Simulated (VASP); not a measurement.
```yaml
crystal:
  lattice:
    - [0.00000, 3.01000, 3.01000]
    - [3.01000, 0.00000, 3.01000]
    - [3.01000, 3.01000, 0.00000]
  atoms:
    - { symbol: Sr, position: [0.00000, 0.00000, 0.00000] }
    - { symbol: S, position: [0.50000, 0.50000, 0.50000] }
```

Calculation: PBE GGA with D3 dispersion (zero damping), VASP's PBE PAW potentials (set 64) (plane waves; VASP). Numerical set-up: 400 eV cut-off, 7×7×7 Γ-centred mesh, Gaussian smearing of 0.050 eV, potentials Sr_sv S.

Predict the energy per atom (σ→0).

energy per atom (σ→0): -5.215 eV/atom

Only differences to runs with the same potentials and settings are physical.

The compound is SrS in the rock salt structure. The cell was not relaxed at this level. The run is one of a series of settings (IVDW = 11 against the base run), some of them coarse on purpose.
